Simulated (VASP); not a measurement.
Computed with PBE GGA, VASP's PBE PAW potentials (set 64) (plane waves; VASP 6.6.1).

A VASP calculation is set up with these files.

### POSCAR
```
Ca
1
    0.0000000000     2.7626331733     2.7626331733
    2.7626331733     0.0000000000     2.7626331733
    2.7626331733     2.7626331733     0.0000000000
Ca
1
Direct
  0.0000000000   0.0000000000   0.0000000000
```

INCAR:
```
SYSTEM = Ca
PREC = Accurate; ENCUT = 400; LREAL = .FALSE.
LASPH = .TRUE.; ICHARG = 11
EDIFF = 1E-7; NELM = 100; ALGO = Normal
ISMEAR = 0; SIGMA = 0.05
GGA = PE
LWAVE = .FALSE.; LCHARG = .FALSE.; LORBIT = 11
```

**KPOINTS**
```
k-points along high-symmetry lines
15
Line-mode
Reciprocal
  0.000000   0.000000   0.000000 ! GAMMA
  0.500000   0.000000   0.500000 ! X

  0.500000   0.000000   0.500000 ! X
  0.625000   0.250000   0.625000 ! U

  0.375000   0.375000   0.750000 ! K
  0.000000   0.000000   0.000000 ! GAMMA

  0.000000   0.000000   0.000000 ! GAMMA
  0.500000   0.500000   0.500000 ! L

  0.500000   0.500000   0.500000 ! L
  0.500000   0.250000   0.750000 ! W

  0.500000   0.250000   0.750000 ! W
  0.500000   0.000000   0.500000 ! X
```

POTCAR, in this order: Ca_sv (PBE.64 set). Program: vasp_std. Read from the step before: CHGCAR.

Output

File OUTCAR:
```
 ion  position               nearest neighbor table
   1  0.000  0.000  0.000-
  LATTYP: Found a face centered cubic cell.
 ALAT       =     5.5252663466
 Subroutine PRICEL returns:
 Original cell was already a primitive cell.
 Subroutine GETGRP returns: Found 48 space group operations
The static configuration has the point symmetry O_h .
The dynamic configuration has the point symmetry O_h .
 Subroutine INISYM returns: Found 48 space group operations
   k-points           NKPTS =     90   k-points in BZ     NKDIM =     90   number of bands    NBANDS=      9
   number of dos      NEDOS =    301   number of ions     NIONS =      1
   total plane-waves  NPLWV =  21952
   dimension x,y,z NGX =    28 NGY =   28 NGZ =   28
   dimension x,y,z NGXF=    56 NGYF=   56 NGZF=   56
   ions per type =               1
   PREC   = accura    normal or accurate (medium, high low for compatibility)
   ISTART =      0    job   : 0-new  1-cont  2-samecut
   ICHARG =     11    charge: 1-file 2-atom 10-const
   ISPIN  =      1    spin polarized calculation?
   LNONCOLLINEAR =      F non collinear calculations
   LSORBIT =      F    spin-orbit coupling
   INIWAV =      1    electr: 0-lowe 1-rand  2-diag
   ENCUT  =  400.0 eV  29.40 Ry    5.42 a.u.   6.37  6.37  6.37*2*pi/ulx,y,z
   NELM   =    100;   NELMIN=  2; NELMDL= -5     # of ELM steps
   EDIFF  = 0.1E-06   stopping-criterion for ELM
   LREAL  =      F    real-space projection
   NLSPLINE    = F    spline interpolate recip. space projectors
   LMAXMIX     =    2 max onsite mixed and CHGCAR
   VOSKOWN=      0    Vosko Wilk Nusair interpolation
   EDIFFG = 0.1E-05   stopping-criterion for IOM
   NSW    =      0    number of steps for IOM
   NBLOCK =      1;   KBLOCK =      1    inner block; outer block
   IBRION =     -1    ionic relax: 0-MD 1-quasi-New 2-CG
   NFREE  =      0    steps in history (QN), initial steepest desc. (CG)
   ISIF   =      2    stress and relaxation
   ISYM   =      2    0-nonsym 1-usesym 2-fastsym
   TEIN   =    0.0    initial temperature
   TEBEG  =    0.0;   TEEND  =   0.0 temperature during run
   SMASS  =  -3.00    Nose mass-parameter (am)
...
```

File OSZICAR:
```
       N       E                     dE             d eps       ncg     rms          rms(c)
DAV:   1     0.543318329547E+02    0.54332E+02   -0.45522E+03  1620   0.819E+02
DAV:   2    -0.951850929184E+00   -0.55284E+02   -0.55011E+02  1688   0.210E+02
DAV:   3    -0.204349505535E+01   -0.10916E+01   -0.10831E+01  2673   0.303E+01
DAV:   4    -0.207087262575E+01   -0.27378E-01   -0.27364E-01  2185   0.397E+00
DAV:   5    -0.207199295041E+01   -0.11203E-02   -0.11197E-02  2821   0.433E-01
DAV:   6    -0.207199435534E+01   -0.14049E-05   -0.14045E-05  2043   0.218E-02
DAV:   7    -0.207199437894E+01   -0.23607E-07   -0.23932E-07  2879   0.214E-03
   1 F= -.20719944E+01 E0= -.20708635E+01  d E =-.226181E-02
```

**OUTCAR**
```
 val. band max:        1.9572428835   @ k =   0.5000   0.3393   0.6607

 cond. band min:       1.9908239741   @ k =   0.3750   0.3750   0.7500



 k-point     1 :       0.0000    0.0000    0.0000
  band No.  band energies     occupation
      1     -40.0471      2.00000
      2     -20.9644      2.00000
      3     -20.9644      2.00000
      4     -20.9644      2.00000
      5      -2.0627      2.00000
      6       4.3053      0.00000
      7       4.3053      0.00000
      8       4.3053      0.00000
      9       5.3750      0.00000

 k-point     2 :       0.0357    0.0000    0.0357
  band No.  band energies     occupation
      1     -40.0469      2.00000
      2     -20.9661      2.00000
      3     -20.9650      2.00000
      4     -20.9650      2.00000
      5      -2.0334      2.00000
      6       4.2738      0.00000
      7       4.3167      0.00000
      8       4.3167      0.00000
      9       5.3789      0.00000

 k-point     3 :       0.0714    0.0000    0.0714
  band No.  band energies     occupation
      1     -40.0462      2.00000
      2     -20.9712      2.00000
      3     -20.9669      2.00000
      4     -20.9669      2.00000
      5      -1.9462      2.00000
      6       4.1835      0.00000
      7       4.3512      0.00000
      8       4.3512      0.00000
      9       5.2620      0.00000

 k-point     4 :       0.1071    0.0000    0.1071
  band No.  band energies     occupation
      1     -40.0452      2.00000
      2     -20.9793      2.00000
      3     -20.9699      2.00000
      4     -20.9699      2.00000
      5      -1.8021      2.00000
      6       4.0449      0.00000
      7       4.4091      0.00000
      8       4.4091      0.00000
      9       5.1512      0.00000

 k-point     5 :       0.1429    0.0000    0.1429
  band No.  band energies     occupation
      1     -40.0437      2.00000
      2     -20.9900      2.00000
      3     -20.9739      2.00000
      4     -20.9739      2.00000
...
```

The density is held fixed in this step, so its total energy and stress have no physical meaning.

The crystal is Ca in the fcc structure, run without spin polarization. It was relaxed first. It is a metal: the "val. band max" and "cond. band min" lines only give the highest filled and lowest empty levels among the k-points on the path, and the small difference between them is no band gap.
